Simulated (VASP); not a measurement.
# SnC2 (P6/mmm) in VASP: notebook

SnC2 is run at these levels: PBE; tasks: relaxation of cell and atoms.

Everything below comes from runs of VASP 6.6.1. Logs are shortened: lines on timing, memory, paths and dates and some standing lists are left out, and cuts for length are marked.

## (1) The cell of the first run

The structure is hexagonal, space group P6/mmm (No. 191). Conventional cell: a = 4.364 Å, b = 4.364 Å, c = 6.490 Å, α = 90.00°, β = 90.00°, γ = 120.00°. Sn (site symmetry 6mm) has 1 C at 1.56 Å within 2.1 Å. C (site symmetry mmm) has 4 C at 2.18 Å and 4 Sn at 2.76 Å within 2.9 Å. Within 2.1 Å of C (site symmetry 6/mmm) lie 2 Sn at 1.56 Å.

The cell was generated, and may not be a known phase.

## (2) Relaxation of cell and atoms, PBE

The input, INCAR:

```
PREC     = Accurate       # precision mode
ENCUT    = 600            # plane-wave cutoff, eV
EDIFF    = 1E-7           # SCF threshold, eV
ISMEAR   = 0              # smearing method
SIGMA    = 0.2            # smearing width, eV
LREAL    = False          # projectors in reciprocal space
LASPH    = True           # aspherical terms in the spheres
NELM     = 120            # most SCF steps
ALGO     = Normal         # electronic algorithm
ISIF     = 3              # what is computed and relaxed
LWAVE    = False          # write WAVECAR
LCHARG   = False          # write CHGCAR
GGA      = PE             # functional
IBRION   = 2              # ionic algorithm
NSW      = 36             # ionic steps
EDIFFG   = -0.08          # ionic threshold
GGA_COMPAT= False        
NELMIN   = 4
```

The input, KPOINTS:

```
Automatic mesh
0
Gamma
  4 4 3
```

The input, POSCAR:

```
SnC2
1.0
    4.3638497400      0.0000000000      0.0000000000
   -2.1819248700      3.7792047300      0.0000000000
    0.0000000000      0.0000000000      6.4900060100
Sn C
2 4
Direct
    0.0000000000      0.0000000000      0.7402302300
    0.0000000000      0.0000000000      0.2597697700
    0.5000000000      0.0000000000      0.0000000000
    0.0000000000      0.5000000000      0.0000000000
    0.5000000000      0.5000000000      0.0000000000
    0.0000000000      0.0000000000      0.5000000000
```

Potentials or basis: VASP PAW PBE potentials, release 64 (Sn_d, C).

Run with:

```
$ cat potpaw_PBE.64/Sn_d/POTCAR potpaw_PBE.64/C/POTCAR > POTCAR
$ mpirun -np 1 vasp_std > vasp.out
```

OUTCAR:

```text
PREC = Accurate
   ENCUT = 600
   EDIFF = 1E-7
   ISMEAR = 0
   LREAL = False
   LASPH = True
   NELM = 120
   ISIF = 3
   GGA = PE
   IBRION = 2
   NSW = 36
   EDIFFG = -0.08
   NELMIN = 4

 ion  position               nearest neighbor table
   1  0.000  0.000  0.740-   6 1.56   5 2.76   4 2.76   4 2.76   5 2.76   3 2.76   3 2.76   2 3.12
                             2 3.37
   2  0.000  0.000  0.260-   6 1.56   5 2.76   4 2.76   4 2.76   5 2.76   3 2.76   3 2.76   1 3.12
                             1 3.37
   3  0.500  0.000  0.000-   1 2.76   2 2.76   1 2.76   2 2.76
   4  0.000  0.500  0.000-   1 2.76   2 2.76   1 2.76   2 2.76
   5  0.500  0.500  0.000-   1 2.76   2 2.76   1 2.76   2 2.76
   6  0.000  0.000  0.500-   1 1.56   2 1.56

  LATTYP: Found a hexagonal cell.
 ALAT       =     4.3638497400
 C/A-ratio  =     1.4872203207

  Lattice vectors:

 A1 = (   4.3638497400,   0.0000000000,   0.0000000000)
 A2 = (  -2.1819248700,   3.7792047300,   0.0000000000)
 A3 = (   0.0000000000,   0.0000000000,   6.4900060100)

Analysis of symmetry for initial positions (statically):
=====================================================================
 Subroutine PRICEL returns:
 Original cell was already a primitive cell.

 Routine SETGRP: Setting up the symmetry group for a
 hexagonal supercell.

 Subroutine GETGRP returns: Found 24 space group operations
 (whereof 24 operations were pure point group operations)
 out of a pool of 24 trial point group operations.

The static configuration has the point symmetry D_6h.

Analysis of symmetry for dynamics (positions and initial velocities):
=====================================================================
 Subroutine PRICEL returns:
 Original cell was already a primitive cell.

 Routine SETGRP: Setting up the symmetry group for a
 hexagonal supercell.

 Subroutine GETGRP returns: Found 24 space group operations
 (whereof 24 operations were pure point group operations)
 out of a pool of 24 trial point group operations.

The dynamic configuration has the point symmetry D_6h.

 Subroutine INISYM returns: Found 24 space group operations
 (whereof 24 operations are pure point group operations),
 and found     1 'primitive' translations

----------------------------------------------------------------------------------------

                                     Primitive cell

  volume of cell :     107.0324

  direct lattice vectors                    reciprocal lattice vectors
     4.363849740  0.000000000  0.000000000     0.229155461  0.132302967  0.000000000
    -2.181924870  3.779204730  0.000000000     0.000000000  0.264605935  0.000000000
     0.000000000  0.000000000  6.490006010     0.000000000  0.000000000  0.154083062

  length of vectors
     4.363849740  4.363849737  6.490006010     0.264605935  0.264605935  0.154083062

  position of ions in fractional coordinates (direct lattice)
     0.000000000  0.000000000  0.740230230
     0.000000000  0.000000000  0.259769770
     0.500000000  0.000000000  0.000000000
     0.000000000  0.500000000  0.000000000
     0.500000000  0.500000000  0.000000000
     0.000000000  0.000000000  0.500000000

  ion indices of the primitive-cell ions
   primitive index   ion index
                 1           1
                 2           2
                 3           3
                 4           4
                 5           5
                 6           6

----------------------------------------------------------------------------------------

 KPOINTS: Automatic mesh

Automatic generation of k-mesh.
 Grid dimensions read from file:
 generate k-points for:    4    4    3

 Generating k-lattice:

  Cartesian coordinates                     Fractional coordinates (reciprocal lattice)
     0.057288865  0.033075742  0.000000000     0.250000000  0.000000000  0.000000000
     0.000000000  0.066151484  0.000000000     0.000000000  0.250000000  0.000000000
     0.000000000  0.000000000  0.051361021     0.000000000  0.000000000  0.333333333

  Length of vectors
     0.066151484  0.066151484  0.051361021

  Shift w.r.t. Gamma in fractional coordinates (k-lattice)
     0.000000000  0.000000000  0.000000000

 Subroutine IBZKPT returns following result:
 ===========================================

 Found      8 irreducible k-points:

 Following reciprocal coordinates:
            Coordinates               Weight
  0.000000  0.000000  0.000000      1.000000
  0.250000  0.000000  0.000000      6.000000
  0.500000  0.000000  0.000000      3.000000
  0.250000  0.250000  0.000000      6.000000
  0.000000  0.000000  0.333333      2.000000
  0.250000  0.000000  0.333333     12.000000
  0.500000  0.000000  0.333333      6.000000
  0.250000  0.250000  0.333333     12.000000
   k-points           NKPTS =      8   k-points in BZ     NKDIM =      8   number of bands    NBANDS=     26
   number of dos      NEDOS =    301   number of ions     NIONS =      6
   total plane-waves  NPLWV =  69984
   dimension x,y,z NGX =    36 NGY =   36 NGZ =   54
   dimension x,y,z NGXF=    72 NGYF=   72 NGZF=  108
   ions per type =               2   4
   NGX,Y,Z   is equivalent  to a cutoff of  13.71, 13.71, 13.83 a.u.
   NGXF,Y,Z  is equivalent  to a cutoff of  27.43, 27.43, 27.66 a.u.
 SYSTEM =  unknown system
   PREC   = accura    normal or accurate (medium, high low for compatibility)
   ISTART =      0    job   : 0-new  1-cont  2-samecut
   ICHARG =      2    charge: 1-file 2-atom 10-const
   ISPIN  =      1    spin polarized calculation?
   LNONCOLLINEAR =      F non collinear calculations
   LSORBIT =      F    spin-orbit coupling
   LASPH  =      T    aspherical Exc in radial PAW
   ENCUT  =  600.0 eV  44.10 Ry    6.64 a.u.   8.72  8.72 12.96*2*pi/ulx,y,z
   NELM   =    120;   NELMIN=  4; NELMDL= -5     # of ELM steps
   EDIFF  = 0.1E-06   stopping-criterion for ELM
   LREAL  =      F    real-space projection
   EDIFFG = -.8E-01   stopping-criterion for IOM
   NSW    =     36    number of steps for IOM
   IBRION =      2    ionic relax: 0-MD 1-quasi-New 2-CG
   NFREE  =      1    steps in history (QN), initial steepest desc. (CG)
   ISIF   =      3    stress and relaxation
   ISYM   =      2    0-nonsym 1-usesym 2-fastsym
   POTIM  = 0.5000    time-step for ionic-motion
   TEBEG  =    0.0;   TEEND  =   0.0 temperature during run
   PSTRESS=    0.0 pullay stress
   NELECT =      44.0000    total number of electrons
   NUPDOWN=      -1.0000    fix difference up-down
   EMIN   =  10.00;   EMAX   =-10.00  energy-range for DOS
   EFERMI =   0.00;   METHOD = LEGACY
   ISMEAR =     0;   SIGMA  =   0.20  broadening in eV -4-tet -1-fermi 0-gaus
   EFERMI_NEDOS =   21; number of points for ismear=-14 and -15
   IALGO  =     38    algorithm
   IMIX   =      4    mixing-type and parameters
     AMIX     =   0.40;   BMIX     =  1.00
     AMIX_MAG =   1.60;   BMIX_MAG =  1.00
  volume/ion in A,a.u.               =      17.84       120.38
  Fermi-wavevector in a.u.,A,eV,Ry     =   1.217271  2.300309 20.160416  1.481749
  Thomas-Fermi vector in A             =   2.352597
   LORBIT       =      0    0 simple, 1 ext, 2 COOP (PROOUT), +10 PAW based schemes
   GGA     = PE    functional components
   LHFCALC =     F    Hartree Fock is set to
   AEXX    =    0.0000 exact exchange contribution
   IVDW    =     0    specifies the selected vdW correction
   LEPSILON=     F    determine dielectric tensor
   LRPA    =     F    only Hartree local field effects (RPA)
 conjugate gradient relaxation of ions
 non-spin polarized calculation
 Gauss-broadening in eV      SIGMA  =   0.20
  energy-cutoff  :      600.00
  volume of cell :      107.03
 maximum number of plane-waves:      3590
 NGX is ok and might be reduce to    36
   NGX = 17   NGY = 17   NGZ = 25

--------------------------------------- Ionic step        1  -------------------------------------------

 number of electron      43.9999992 magnetization

 Free energy of the ion-electron system (eV)
  ---------------------------------------------------
  ext. energy  EPLUGINS =         0.00000000
  ---------------------------------------------------
  free energy    TOTEN  =       -19.95362633 eV

  energy without entropy =      -19.88245847  energy(sigma->0) =      -19.91804240

------------------------ aborting loop because EDIFF is reached ----------------------------------------

  FORCE on cell =-STRESS in cart. coord.  units (eV):
  Direction    XX          YY          ZZ          XY          YZ          ZX
  --------------------------------------------------------------------------------------
  -------------------------------------------------------------------------------------
  Total      -10.3179753    -10.3179752     69.7045306      0.0000000      0.0000000      0.0000000
  in kB     -154.4506562   -154.4506559   1043.4130945      0.0000000      0.0000000      0.0000000
  external PRESSURE =     244.8372608 kB  Pullay stress =       0.0000000 kB
[... 101 lines left out ...]
  FREE ENERGIE OF THE ION-ELECTRON SYSTEM (eV)
  ---------------------------------------------------
  free  energy   TOTEN  =       -24.2557987925 eV

  energy  without entropy=      -24.1175729466  energy(sigma->0) =      -24.18668587

 E-fermi :   3.9319     XC(G=0):  -9.1252

 val. band max:        3.8919160712   @ k =   0.2500   0.0000   0.0000
 cond. band min:       3.9811202749   @ k =   0.2500   0.2500   0.3333
 fundamental gap:      0.0892042036
 Fermi energy:         3.9319487348

 k-point     1 :       0.0000    0.0000    0.0000
  band No.  band energies     occupation
      1     -17.9047      2.00000
      2     -17.6460      2.00000
      3     -17.6460      2.00000
      4     -17.5200      2.00000
      5     -17.5200      2.00000
      6     -17.4758      2.00000
[... 221 lines left out ...]
     25       5.7752      0.00000
     26       6.5446      0.00000

 E-fermi :   5.0754     XC(G=0):  -9.7427

 val. band max:        5.0629507966   @ k =   0.2500   0.0000   0.3333
 cond. band min:       5.1158587473   @ k =   0.5000   0.0000   0.3333
 fundamental gap:      0.0529079507
 Fermi energy:         5.0753965076

 k-point     1 :       0.0000    0.0000    0.0000
  band No.  band energies     occupation
      1     -16.6107      2.00000
      2     -16.5667      2.00000
      3     -16.5667      2.00000
      4     -16.5633      2.00000
      5     -16.5633      2.00000
      6     -16.5459      2.00000
[... 221 lines left out ...]
     25       7.0077      0.00000
     26       7.3221      0.00000

 E-fermi :  10.2715     XC(G=0): -11.3918

 val. band max:       10.1549790420   @ k =   0.2500   0.2500   0.3333
 cond. band min:      10.5177493170   @ k =   0.2500   0.2500   0.0000
 fundamental gap:      0.3627702751
 Fermi energy:        10.2714904116

 k-point     1 :       0.0000    0.0000    0.0000
  band No.  band energies     occupation
      1     -15.0209      2.00000
      2     -12.5485      2.00000
      3     -12.5186      2.00000
      4     -12.4969      2.00000
      5     -12.4969      2.00000
      6     -12.4966      2.00000
[... 221 lines left out ...]
     25      10.9332      0.00000
     26      12.4532      0.00000

[... ionic steps 4 to 22 ...]

--------------------------------------- Ionic step       23  -------------------------------------------

 number of electron      44.0000009 magnetization

------------------------ aborting loop because EDIFF is reached ----------------------------------------

  FORCE on cell =-STRESS in cart. coord.  units (eV):
  Direction    XX          YY          ZZ          XY          YZ          ZX
  --------------------------------------------------------------------------------------
  -------------------------------------------------------------------------------------
  Total        0.0136542      0.0136542     -0.7627318      0.0000000      0.0000000     -0.0000000
  in kB        0.2486799      0.2486799    -13.8913629      0.0000000      0.0000000     -0.0000000
  external PRESSURE =      -4.4646677 kB  Pullay stress =       0.0000000 kB
[... 65 lines left out ...]
  energy  without entropy=      -31.4701996734  energy(sigma->0) =      -31.49366869

--------------------------------------- Ionic step       25  -------------------------------------------

 number of electron      44.0000025 magnetization

 Free energy of the ion-electron system (eV)
  ---------------------------------------------------
  ext. energy  EPLUGINS =         0.00000000
  ---------------------------------------------------
  free energy    TOTEN  =       -31.51938117 eV

  energy without entropy =      -31.47278279  energy(sigma->0) =      -31.49608198

 E-fermi :   7.0057     XC(G=0): -10.6212

 val. band max:        6.9435074788   @ k =   0.5000   0.0000   0.0000
 cond. band min:       7.5783024662   @ k =   0.5000   0.0000   0.3333
 fundamental gap:      0.6347949874
 Fermi energy:         7.0057310392

 k-point     1 :       0.0000    0.0000    0.0000
  band No.  band energies     occupation
      1     -14.4763      2.00000
      2     -14.4763      2.00000
      3     -14.4761      2.00000
      4     -14.4761      2.00000
      5     -14.4533      2.00000
      6     -14.4228      2.00000
[... 254 lines left out ...]
  FREE ENERGIE OF THE ION-ELECTRON SYSTEM (eV)
  ---------------------------------------------------
  free  energy   TOTEN  =       -31.5193811694 eV

  energy  without entropy=      -31.4727827933  energy(sigma->0) =      -31.49608198

 reached required accuracy - stopping structural energy minimisation
```

It took 7.7 min on 1 thread of Intel Xeon 6975P-C (Granite Rapids), shared host; peak memory 0.28 GiB.

Results:

```
Free energy                           : -31.5194 eV
Relaxed volume                        : 14.60 Å³/atom
Relaxed cell                          : a = 3.129 Å, b = 3.129 Å, c = 10.335 Å, α = 90.00°, β = 90.00°, γ = 120.00°
Space group after relaxing (to 0.1 Å) : P6/mmm (No. 191)
Pressure after relaxing               : -0.2 GPa
Largest force after relaxing          : 0.026 eV/Å
Band gap on the k mesh                : zero (bands 22 and 23 overlap by 2.26 eV)
```

Forces on the atoms (eV/Å):
```
Sn   0.000  0.000  0.026
Sn   0.000  0.000 -0.026
C    0.000  0.000  0.000
C    0.000  0.000  0.000
C    0.000  0.000  0.000
C    0.000  0.000  0.000
```

Final structure:
```yaml
crystal:
  lattice:
    - [3.12901, 0.00000, 0.00000]
    - [-1.56450, 2.70980, 0.00000]
    - [0.00000, 0.00000, 10.33479]
  atoms:
    - { symbol: Sn, position: [0.00000, 0.00000, 0.70185] }
    - { symbol: Sn, position: [0.00000, 0.00000, 0.29815] }
    - { symbol: C, position: [0.50000, 0.00000, 0.00000] }
    - { symbol: C, position: [0.00000, 0.50000, 0.00000] }
    - { symbol: C, position: [0.50000, 0.50000, 0.00000] }
    - { symbol: C, position: [0.00000, 0.00000, 0.50000] }
```

Caveat: the k points lie up to 0.58 Å⁻¹ apart in the final cell, too coarse for converged energies and pressures of a metal; the volume moved by over 15 % at a fixed basis, so the end points are rough; spin-orbit coupling is left out, which moves the levels of the heavy elements.

## (3) Relaxation of cell and atoms, PBE

This run uses another cell than the first one, of 21.59 Å³/atom.

The input, INCAR:

```
PREC = Accurate ; ENCUT = 600
EDIFF = 1E-7 ; ISMEAR = 0
SIGMA = 0.2 ; LREAL = F
LASPH = T ; NELM = 120
ALGO = Normal ; ISIF = 3
LWAVE = F ; LCHARG = F
GGA = PE ; IBRION = 2
NSW = 36 ; EDIFFG = -0.08
GGA_COMPAT = F ; NELMIN = 4
```

The input, KPOINTS:

```
regular mesh
0
Gamma
  4 4 3
```

The input, POSCAR:

```
SnC2
1.0
    5.5029441300      0.0000000000      0.0000000000
   -2.7514720700      4.7656894100      0.0000000000
    0.0000000000      0.0000000000      4.9395388700
Sn C
2 4
Direct
    0.3333333300      0.6666666700      0.5000000000
    0.6666666700      0.3333333300      0.5000000000
    0.0000000000      0.0000000000      0.0000000000
    0.5000000000      0.0000000000      0.5000000000
    0.0000000000      0.5000000000      0.5000000000
    0.5000000000      0.5000000000      0.5000000000
```

Potentials or basis: VASP PAW PBE potentials, release 64 (Sn_d, C).

Run with:

```
$ cat potpaw_PBE.64/Sn_d/POTCAR potpaw_PBE.64/C/POTCAR > POTCAR
$ mpirun -np 1 vasp_std > vasp.out
```

It took 14 min on 1 thread of Intel Xeon 6975P-C (Granite Rapids), shared host; peak memory 0.32 GiB.

The run converged. Its results:

```yaml
Free_energy: -23.0190 eV
Relaxed_volume: 21.30 Å³/atom
Relaxed_cell: a = 7.089 Å, b = 7.089 Å, c = 2.936 Å, α = 90.00°, β = 90.00°, γ = 120.00°
Space_group_after_relaxing_to_0.1_Å: P6/mmm (No. 191)
Pressure_after_relaxing: -0.1 GPa
Band_gap_on_the_k_mesh: zero (bands 22 and 23 overlap by 0.90 eV)
```

Stress tensor (GPa, compression positive):
```
 0.06  0.00  0.00
 0.00  0.06  0.00
 0.00  0.00 -0.34
```

Final structure:
```
CELL_PARAMETERS angstrom
7.08894 0.00000 0.00000
-3.54447 6.13920 0.00000
0.00000 0.00000 2.93635
ATOMIC_POSITIONS crystal
Sn 0.33333 0.66667 0.50000
Sn 0.66667 0.33333 0.50000
C 0.00000 0.00000 0.00000
C 0.50000 0.00000 0.50000
C 0.00000 0.50000 0.50000
C 0.50000 0.50000 0.50000
```

Levels at points of the mesh, in eV from the Fermi level:
```
           k point  band 17  band 18  band 19  band 20  band 21  band 22  band 23  band 24  band 25  band 26
(0.00, 0.00, 0.00)    -4.35    -1.27    -1.09    -1.09     0.08     0.66     0.66     1.09     2.00     2.35
(0.50, 0.00, 0.00)    -3.98    -1.53    -1.43    -0.25    -0.18     0.41     1.00     1.36     1.65     2.00
```

Caveat: the k points lie up to 0.71 Å⁻¹ apart in the final cell, too coarse for converged energies and pressures of a metal; the highest band is partly filled, so the run has too few bands; a cell axis changed by over 15 % at a fixed basis, so the end point is rough; spin-orbit coupling is left out, which moves the levels of the heavy elements.

The gap in the log of VASP goes by the Fermi energy; the results here count the filled bands.